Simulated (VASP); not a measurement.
Calculation: PBE GGA, VASP's PBE PAW potentials (set 64) (plane waves; VASP).

Input for VASP

**INCAR**
```
SYSTEM = LiCl
LCHARG = F
ENCUT = 300   # plane-wave cut-off (eV)
PREC = Accurate
LREAL = F   # projection in real space or not
LASPH = T   # aspherical one-centre terms
SIGMA = 0.05   # width (eV)
LWAVE = F
GGA = PE   # PBE
ISMEAR = 0   # Gaussian
ALGO = Normal
NELM = 100
EDIFF = 1E-6
ISIF = 2   # forces and stress, cell fixed
```

**KPOINTS**
```
kpoints
0
Gamma
 8 8 8
```

**POSCAR**
```
LiCl
1.0
  0.0000000000   2.5700000000   2.5700000000
  2.5700000000   0.0000000000   2.5700000000
  2.5700000000   2.5700000000   0.0000000000
Li Cl
1 1
Direct
  0.0000000000   0.0000000000   0.0000000000
  0.5000000000   0.5000000000   0.5000000000
```

POTCAR, in this order: Li_sv Cl (PBE.64 set). Program: vasp_std.

This cut-off is far too low for Li_sv, which keeps the Li 1s electrons in the valence: the energy and band gap are not converged, and the stress carries a Pulay error, which pulls relaxed volumes low.

Estimate the energy per atom (σ→0), pressure, band gap (on the k-mesh).

energy per atom (σ→0): -4.003 eV/atom
band gap (on the k-mesh): 6.70 eV
pressure: -2.85 GPa

OSZICAR:
```
...
DAV:   6    -0.798900070257E+01    0.11501E+00   -0.21212E-01   579   0.275E+00    0.200E+00
DAV:   7    -0.800037193594E+01   -0.11371E-01   -0.79037E-02   640   0.185E+00    0.103E+00
DAV:   8    -0.800616350650E+01   -0.57916E-02   -0.10413E-02   553   0.896E-01    0.137E-01
DAV:   9    -0.800620710934E+01   -0.43603E-04   -0.60239E-04   668   0.209E-01    0.456E-02
DAV:  10    -0.800627914885E+01   -0.72040E-04   -0.13428E-04   541   0.104E-01    0.343E-02
DAV:  11    -0.800628026741E+01   -0.11186E-05   -0.10691E-05   688   0.273E-02    0.419E-03
DAV:  12    -0.800628017721E+01    0.90202E-07   -0.74473E-07   541   0.724E-03
   1 F= -.80062802E+01 E0= -.80062802E+01  d E =-.438049E-21
```

The compound is LiCl in the rock salt structure. The cell was not relaxed at this level. The run is one of a series of settings (ENCUT = 300 against the base run), some of them coarse on purpose.
